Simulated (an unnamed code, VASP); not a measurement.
**Ta (Ta strained to the junction's net): VASP beside the unnamed code**

One calculation is typed for both programs; each brings its own data sets. How far apart do they land? The structure shown is the end of the unnamed-code relaxation below.

Program: the unnamed code. Level of theory: plane waves, with VASP 6.6.1 beside it; PBE. Results are calculated unless marked as measured.

## Step 1: The starting structure

Symmetry: I4/mmm, No. 139, tetragonal system. The conventional cell has a = 3.310 Å, b = 3.310 Å, c = 3.333 Å, α = 90.00°, β = 90.00°, γ = 90.00°. Nearest to Ta lie 8 Ta at 2.87 Å.

As a file:

```cif
data_structure
_symmetry_space_group_name_H-M 'P 1'
_symmetry_Int_Tables_number 1
_cell_length_a 4.6810
_cell_length_b 4.6810
_cell_length_c 3.3326
_cell_angle_alpha 90.000
_cell_angle_beta 90.000
_cell_angle_gamma 90.000
_cell_volume 73.02
loop_
_atom_site_label
_atom_site_type_symbol
_atom_site_fract_x
_atom_site_fract_y
_atom_site_fract_z
_atom_site_occupancy
Ta1 Ta 0.00000 0.00000 0.00000 1
Ta2 Ta 0.50000 0.50000 0.00000 1
Ta3 Ta 0.50000 0.00000 0.50000 1
Ta4 Ta 0.00000 0.50000 0.50000 1
```

## Step 2: unnamed code: relaxation, PBE

The unnamed code runs on its default PAW (the set named soft_2) files.

This run makes the geometry at which the two programs are then compared.

Input file input.yaml:

```yaml
crystal:
  lattice:
    - [4.681, 0.0, 0.0]
    - [0.0, 4.681, 0.0]
    - [0.0, 0.0, 3.3100232101]
  atoms:
    - { symbol: Ta, position: [0.0, 0.0, 0.0] }
    - { symbol: Ta, position: [0.5, 0.5, 0.0] }
    - { symbol: Ta, position: [0.5, 0.0, 0.5] }
    - { symbol: Ta, position: [0.0, 0.5, 0.5] }
kpoints:
  mp_grid: { grid: [8, 8, 9] }
scf:
  occupations: { method: fermi_dirac, width: 0.1 }
  max_iter: 150
hamiltonian:
  xc: pbe
relax:
  f_tol: 0.01
  max_steps: 40
  cell: { fix: [a, b, angles] }
```

Command:

```
$ dft run input.yaml --threads 8 --pin off --max-ram 40960MiB --backend cuda --events-out ev --progress --plain --runs-dir out
```

Numbers of over 12 decimals in the logs are rounded to 6 here.

Output:

```text
Engine: dft, aarch64-unknown-linux-gnu
Pseudopotentials: kind: paw
Pseudopotential: Ta, paw, valence charge 13, recommended cutoff 420 eV (normal), Ta.paw
Functional definition: PBE
  parameter kappa = 0.804
  parameter beta = 0.066725
  exchange = pbe_x(kappa = kappa, mu = beta*pi^2/3)
  correlation = pbe_c(beta = beta)
[...]
Crystal: 4 atoms, lattice volume = 72.528 Å³
Basis set: ecut = 420 eV, 1459 PW (Γ), exchange–correlation on 64×64×48 points (8 copies of the dense FFT grid, shifted against one another)
Bands: 32, of which v1, the nominal top of the filled ones, is band 26 counted from 1 (25 counted from 0)
Symmetry: 64 space group operations
Space group: I4/mmm (ITA 139), of the structure as read, at distance tolerance 4.2e-5 Å
k-points: 75 of 576
Non-local potential: Ta, projectors of the file, l = 0: 3, l = 1: 2, l = 2: 2, l = 3: 1
PAW form: soft (Blöchl's): semilocal exchange-correlation on the pseudo side does not see the compensation charge
PAW one-centre angular grid: Ta, 590 points (default); XC on 64 Gauss nodes
Initial density: superposition of atomic densities (neutral atoms: chi_scale 0, normalization atom), corrected by the library's trained network
Initial wavefunctions: pseudopotential atomic-orbital guess
[...]
Functional: x = pbe(κ = 0.804, μ = 0.219515), c = pbe(β = 0.066725)
SCF iter   1: F=—  HF=-39729.082480 eV  |F-HF|=—  |Δ(HF+E_count)|=         —  Δρ=2.03e-3  dr2=8.21e-4  ethr=1.77e-3  ⟨swp⟩=5.1  Hψ=9557  notcnv=0
preconditioner: auto → Kerker (q_TF=auto, 2.581 Å⁻¹)  [metal: Δε(μ)=0.018 eV  Ē_g=4.402 eV  σ=0.100 eV  W_gap=0.05  n_scr=18 (ndim 8)  ℏωp=19.5 eV  f_vac=0.000  D(μ)=5.35/eV (n_scr^D=62)]
SCF iter   2: F=—  HF=-39729.083056 eV  |F-HF|=—  |Δ(HF+E_count)|=   5.76e-4  Δρ=1.18e-3  dr2=3.29e-4  ethr=1.58e-6  ⟨swp⟩=2.0  Hψ=4855  notcnv=0
[...]
SCF iter   6: F=-39729.083671 eV  HF=-39729.083671 eV  |F-HF|=0.00e0  |Δ(HF+E_count)|=   2.29e-9  Δρ=5.29e-7  dr2=7.55e-11  ethr=4.77e-12  ⟨swp⟩=1.2  Hψ=7384  notcnv=0
SCF 1 converged in 6 iterations: F = -39729.083671 eV  dr2 = 7.55e-11
  greatest PAW one-centre occupation: 0.999 electrons in one spin orbital (limit 2), on the Ta atom at site 3 (counted from 0), in its partial waves of l = 0
relax step   1: F+E_penalty+E_count = -39729.08367150 eV  Δ(F+E_penalty+E_count) = +0.000e0 eV  max|allowed force component| = 9.586e-27 eV/Å  Δτ_max = 0.0000 Å  P = +1.869 GPa  Ω = 72.528 Å³  fix = [a, b, alpha, beta, gamma]  reactions: a +1.898, b +1.898 GPa  (6 SCF iters, dr2 threshold 1.00e-7 eV, accepted)
[...]
relax step   2: F+E_penalty+E_count = -39729.07018906 eV  Δ(F+E_penalty+E_count) = +1.348e-2 eV  max|allowed force component| = 2.312e-26 eV/Å  Δτ_max = 0.0000 Å  P = -2.607 GPa  Ω = 74.226 Å³  energy of the carried Pulay correction = -5.872e-4 eV  fix = [a, b, alpha, beta, gamma]  (5 SCF iters, dr2 threshold 4.00e-7 eV, rejected (line search))
[...]
relax step   3: F+E_penalty+E_count = -39729.08624661 eV  Δ(F+E_penalty+E_count) = -2.575e-3 eV  max|allowed force component| = 5.601e-28 eV/Å  Δτ_max = 0.0000 Å  P = +0.430 GPa  Ω = 73.049 Å³  energy of the carried Pulay correction = -1.815e-4 eV  fix = [a, b, alpha, beta, gamma]  reactions: a +0.694, b +0.694 GPa  (7 SCF iters, accepted)
[...]
relax step   4: F+E_penalty+E_count = -39729.08626407 eV  Δ(F+E_penalty+E_count) = -1.746e-5 eV  max|allowed force component| = 6.437e-26 eV/Å  Δτ_max = 0.0000 Å  P = +0.502 GPa  Ω = 73.022 Å³  energy of the carried Pulay correction = -1.723e-4 eV  fix = [a, b, alpha, beta, gamma]  reactions: a +0.754, b +0.754 GPa  (3 SCF iters, dr2 threshold 2.36e-8 eV, accepted)
[...]
relax step   5: F+E_penalty+E_count = -39729.08644145 eV  Δ(F+E_penalty+E_count) = -1.774e-4 eV  max|allowed force component| = 4.026e-27 eV/Å  Δτ_max = 0.0000 Å  P = +0.505 GPa  Ω = 73.022 Å³  fix = [a, b, alpha, beta, gamma]  reactions: a +0.755, b +0.755 GPa  stress off target by 3.78e-3 GPa on what of the cell is left free  SCF on the basis re-selected at this cell (its energy is not comparable with the rows above)  (4 SCF iters)
basis re-selected at this cell: Δ(F+E_penalty+E_count) = -1.774e-4 eV, ΔP = +0.003 GPa vs the last step (what re-selecting the basis moved, of the pressure what is left beyond the Pulay correction that the steps carried, after the strain that the cell walked since its last selection, with what the two solves' SCF thresholds leave and, on support functions, any second-order correction that the steps lacked; it is no m [...]
SCF converged after 4 iterations
Free energy (F): -39729.086441 eV
Harris-Foulkes:  -39729.086441 eV  (|F-HF|=7.28e-12)
Internal energy: -39728.908259 eV  (E = F + TS)
E sigma→0 (E₀):  -39728.997350 eV
Entropy (-TS):   -0.178182 eV (-44.546 meV/atom)
Fermi energy:    18.372064 eV
--- Per-component energies (eV) ---
  E_band       = -428.388888
  E_kinetic    = 1462.811901
  E_local      = -2220.707133  (includes V_loc(G=0)·N_el)
  E_nonlocal   = 59.004332
  E_hartree    = 769.002392
  E_xc         = -873.467760
  E_vxc        = -815.700422  (∫ρ·V_xc dr)
  E_paw        = -33586.433800  (= ΣΔE_a)
  E_vpaw       = -451.802919  (= ΣTr[D̂ρ^β])
  E_aug_tail   = 0.000528  (compensation charges beyond the density's cutoff)
  E_ewald      = -5339.118718
  E_smearing   = -0.178182  (= −TS)
  E_closure    = -0.000000  (closes the sum)
  Σ components = -39729.086441   (vs F -39729.086441, Δ=0.00e0)
--- Forces (eV/Å), atoms counted from 1 ---
  atom   1  Ta    -0.00000000     0.00000000     0.00000000
  atom   2  Ta     0.00000000    -0.00000000     0.00000000
  atom   3  Ta     0.00000000    -0.00000000     0.00000000
  atom   4  Ta    -0.00000000     0.00000000     0.00000000
  max |Σ_I F_I| component: 3.28e-27 eV/Å
--- Stress (GPa, compression-positive) ---
        0.755434      -0.000000      -0.000000
       -0.000000       0.755434       0.000000
       -0.000000       0.000000       0.003781
  P = ⅓ Tr σ = 0.5049 GPa (5.049 kbar)
--- Band table (eV; the first three rows and the last of 75) ---
  k-point 0: bands = [... 22 lower, 16.7974, 19.0652, 19.0652, 19.1502, 19.9169, 19.9169, 22.2625, 22.2711, ... 2 higher]
  k-point 1: bands = [... 22 lower, 16.7634, 19.0337, 19.0337, 19.2776, 19.5871, 19.5871, 21.8152, 22.3798, ... 2 higher]
  k-point 2: bands = [... 22 lower, 16.7107, 18.8473, 18.8473, 18.9948, 18.9948, 19.6548, 20.7207, 22.2317, ... 2 higher]
  k-point 74: bands = [... 22 lower, 16.9315, 16.9315, 19.6775, 19.6775, 19.6775, 19.6775, 22.0888, 22.0888, ... 2 higher]
--- Relaxed structure (4 steps of the walk, 3 accepted, 1 SCFs on fresh bases) ---
  F+E_penalty+E_count = -39729.08644145 eV   max|allowed force component| = 4.026e-27 eV/Å   (the final SCF, on the basis selected at the relaxed cell)
  cell:  # Å, volume = 73.0223 Å³
    - [4.681, 0, 0]
    - [0, 4.681, 0]
    - [0, 0, 3.332561]
  atoms:
    - { symbol: Ta, position: [0, 0, 0] }
    - { symbol: Ta, position: [0.5, 0.5, 0] }
    - { symbol: Ta, position: [0.5, 0, 0.5] }
    - { symbol: Ta, position: [0, 0.5, 0.5] }
```

Run time: 2.7 s. Hardware: 1 × NVIDIA GB200 with 8 threads of Arm Neoverse V2, shared host; peak memory 1.1 GiB.

## Step 3: VASP: single point, PBE

The same cell, functional, mesh and smearing now go to VASP, with its own data sets.

Lines of VASP's logs that name or quote its potential files are left out.

Input file INCAR:

```
SYSTEM = Ta
PREC = Accurate
ENCUT = 500
EDIFF = 1E-06
NELM = 120
ISMEAR = -1
SIGMA = 0.1
LREAL = .FALSE.
ALGO = Normal
GGA = PE
NBANDS = 28
LASPH = .TRUE.
LORBIT = 11
LWAVE = .FALSE.
LCHARG = .FALSE.
ISIF = 2
GGA_COMPAT = .FALSE.
```

Input file POSCAR:

```
Ta
1.0
    4.6810000000      0.0000000000      0.0000000000
    0.0000000000      4.6810000000      0.0000000000
    0.0000000000      0.0000000000      3.3325614608
Ta
4
Direct
    0.0000000000      0.0000000000      0.0000000000
    0.5000000000      0.5000000000      0.0000000000
    0.5000000000      0.0000000000      0.5000000000
    0.0000000000      0.5000000000      0.5000000000
```

Input file KPOINTS:

```
Automatic mesh
0
Gamma
8 8 9
0 0 0
```

The projector-augmented-wave data sets are Ta_pv (PBE family, release 64).

Command:

```
$ mpirun -np 1 vasp_std
```

Output:

```text
[banner, memory and clock lines left out]
running    1 mpi-ranks, on    1 nodes
 distrk:  each k-point on    1 cores,    1 groups
 distr:  one band on    1 cores,    1 groups

 POSCAR found type information on POSCAR Ta
 POSCAR found :  1 types and       4 ions
 LDA part: xc-table for (Slater+PW92), standard interpolation
 POSCAR, INCAR and KPOINTS ok, starting setup
 FFT: planning ... GRIDC
 FFT: planning ... GRID_SOFT
 FFT: planning ... GRID
 WAVECAR not read
 entering main loop
       N       E                     dE             d eps       ncg     rms          rms(c)
DAV:   1     0.407642454329E+03    0.40764E+03   -0.24273E+04  4216   0.158E+03
DAV:   2    -0.328226722866E+02   -0.44047E+03   -0.43252E+03  4592   0.461E+02
DAV:   3    -0.488768458966E+02   -0.16054E+02   -0.15238E+02  5504   0.766E+01
DAV:   4    -0.492096038735E+02   -0.33276E+00   -0.32839E+00  4944   0.967E+00
DAV:   5    -0.492178125803E+02   -0.82087E-02   -0.81974E-02  5460   0.128E+00    0.264E+01
DAV:   6    -0.477684931719E+02    0.14493E+01   -0.16654E+00  4928   0.100E+01    0.129E+01
DAV:   7    -0.473375822848E+02    0.43091E+00   -0.14506E+00  4868   0.882E+00    0.724E-01
DAV:   8    -0.473338520673E+02    0.37302E-02   -0.35440E-02  5032   0.141E+00    0.240E-01
DAV:   9    -0.473336335793E+02    0.21849E-03   -0.13474E-03  5092   0.268E-01    0.672E-02
DAV:  10    -0.473336087817E+02    0.24798E-04   -0.12233E-04  5056   0.921E-02    0.276E-02
DAV:  11    -0.473336052051E+02    0.35766E-05   -0.13276E-05  4908   0.280E-02    0.136E-03
DAV:  12    -0.473336047486E+02    0.45653E-06   -0.15196E-07  2936   0.317E-03
   1 F= -.47333605E+02 E0= -.47244488E+02  d E =-.178233E+00
```

Parts of OUTCAR (step 3):

```text
ion  position               nearest neighbor table
   1  0.000  0.000  0.000-   3 2.87   4 2.87   3 2.87   4 2.87   4 2.87   4 2.87   3 2.87   3 2.87
                             2 3.31   2 3.31   2 3.31   2 3.31
   2  0.500  0.500  0.000-   3 2.87   4 2.87   3 2.87   4 2.87   3 2.87   3 2.87   4 2.87   4 2.87
                             1 3.31   1 3.31   1 3.31   1 3.31
   3  0.500  0.000  0.500-   1 2.87   2 2.87   1 2.87   2 2.87   2 2.87   2 2.87   1 2.87   1 2.87
                             4 3.31   4 3.31   4 3.31   4 3.31
   4  0.000  0.500  0.500-   1 2.87   2 2.87   1 2.87   2 2.87   1 2.87   1 2.87   2 2.87   2 2.87
                             3 3.31   3 3.31   3 3.31   3 3.31

  LATTYP: Found a simple tetragonal cell.
 ALAT       =     4.6810000000
 C/A-ratio  =     0.7119336596

 Subroutine GETGRP returns: Found 16 space group operations
 (whereof 16 operations were pure point group operations)

The static configuration has the point symmetry D_4h.

 Found     75 irreducible k-points:

   k-points           NKPTS =     75   k-points in BZ     NKDIM =     75   number of bands    NBANDS=     28

   dimension x,y,z NGX =    36 NGY =   36 NGZ =   24
   dimension x,y,z NGXF=    72 NGYF=   72 NGZF=   48

   ENCUT  =  500.0 eV  36.75 Ry    6.06 a.u.   8.53  8.53  6.08*2*pi/ulx,y,z

   NELECT =      44.0000    total number of electrons

 k-points in reciprocal lattice and weights: Automatic mesh
   0.00000000  0.00000000  0.00000000       0.002
   0.12500000  0.00000000  0.00000000       0.007
   0.25000000  0.00000000  0.00000000       0.007
   0.37500000  0.00000000  0.00000000       0.007
   0.50000000  0.00000000  0.00000000       0.003
   0.12500000  0.12500000  0.00000000       0.007
   0.25000000  0.12500000  0.00000000       0.014
   0.37500000  0.12500000  0.00000000       0.014
   0.50000000  0.12500000  0.00000000       0.007
[...]
0.50000000  0.37500000  0.44444444       0.014
   0.50000000  0.50000000  0.44444444       0.003

 average (electrostatic) potential at core
       1 -36.5904       2 -36.5904       3 -36.5904       4 -36.5904

 E-fermi :   5.3916

 k-point     1 :       0.0000    0.0000    0.0000
  band No.  band energies     occupation
    ...
     15       1.0636      2.00000
     16       1.6445      2.00000
     17       1.6660      2.00000
     18       3.8176      2.00000
     19       3.8176      2.00000
     20       6.0850      0.00195
     21       6.0850      0.00195
     22       6.1700      0.00083
     23       6.9375      0.00000
     24       6.9375      0.00000
    ...

 k-point     2 :       0.1250    0.0000    0.0000
  band No.  band energies     occupation
    ...
     15       1.2197      2.00000
     16       1.7463      2.00000
     17       1.7893      2.00000
     18       3.8856      2.00000
     19       3.9890      2.00000
     20       5.9713      0.00605
     21       6.1347      0.00118
     22       6.2537      0.00036
     23       6.4675      0.00004
     24       6.5219      0.00002
    ...

 k-point     3 :       0.2500    0.0000    0.0000
  band No.  band energies     occupation
    ...
     15       1.6465      2.00000
     16       2.0232      2.00000
     17       2.1540      2.00000
     18       4.0848      2.00000
     19       4.4971      1.99974
     20       5.5048      0.48734
     21       5.6650      0.12197
     22       5.7562      0.05084
     23       5.9812      0.00548
     24       6.7532      0.00000
    ...

  Total        0.3884373      0.3884373      0.0480203      0.0000000     -0.0000000      0.0000000
  in kB        8.5226784      8.5226784      1.0536097      0.0000000     -0.0000000      0.0000000
  external PRESSURE =       6.0329889 kB  Pullay stress =       0.0000000 kB

  energy-cutoff  :      500.00
  volume of cell :       73.02
      direct lattice vectors                 reciprocal lattice vectors
     4.681000000  0.000000000  0.000000000     0.213629566  0.000000000  0.000000000
     0.000000000  4.681000000  0.000000000     0.000000000  0.213629566  0.000000000
     0.000000000  0.000000000  3.332561461     0.000000000  0.000000000  0.300069485

 POSITION                                       TOTAL-FORCE (eV/Angst)
 -----------------------------------------------------------------------------------
      0.00000      0.00000      0.00000        -0.000000      0.000000      0.000000
      2.34050      2.34050      0.00000         0.000000     -0.000000     -0.000000
      2.34050      0.00000      1.66628        -0.000000     -0.000000      0.000000
      0.00000      2.34050      1.66628         0.000000      0.000000      0.000000
 -----------------------------------------------------------------------------------
    total drift:                                0.000000      0.000000      0.000000

  FREE ENERGIE OF THE ION-ELECTRON SYSTEM (eV)
  ---------------------------------------------------
  free  energy   TOTEN  =       -47.3336047486 eV

  energy  without entropy=      -47.1553718599  energy(sigma->0) =      -47.24448830

 total charge
# of ion       s       p       d       tot
------------------------------------------
    1        0.368   6.167   2.374   8.909
    2        0.368   6.167   2.374   8.909
    3        0.368   6.167   2.374   8.909
    4        0.368   6.167   2.374   8.909
--------------------------------------------------
tot          1.474  24.667   9.496  35.637

[... 3 further parts left out ...]
```

The run ends at a pressure of 0.60 GPa.

## Step 4: Comparison

Known differences besides the potentials themselves: the data sets hold 52 valence electrons in the unnamed code (on its default PAW (the set named soft_2) files) and 44 in VASP; the cutoff is 420 eV in the unnamed code and 500 eV in VASP; the unnamed code's pressure holds a Pulay correction, VASP's none. Total energies have different zeros and are not compared.

Both answers:

```csv
quantity,unnamed code,VASP,difference
pressure (GPa),0.50,0.60,-0.10
```

## Step 5: What came out

```yaml
difference_in_pressure_single_point_pbe: -0.098 GPa
```

The difference in pressure is -0.098 GPa (single point, PBE), within the 1 GPa picked in this series as the mark of a large difference. The data sets hold unlike numbers of valence electrons (52 in the unnamed code and 44 in VASP), so part of the differences may come from the potentials. Such differences can come from data sets, numerical settings and the points named under the comparisons, not from the functional's error against experiment.

[Lines on the potential files, build, host, timing and source positions are cut from VASP's logs without a mark.]

[Logs are printed without paths, hosts, clocks, repeated set-up lines and the standing remarks that a program may print on its own settings, such as how far it seeks lower states.]

[Hosts, paths, dates, database ids (printed as entryN), source tags and the programs' standing remarks are cut or masked in the printed files.]

[VASP runs that did not converge can be left out without a line of their own.]
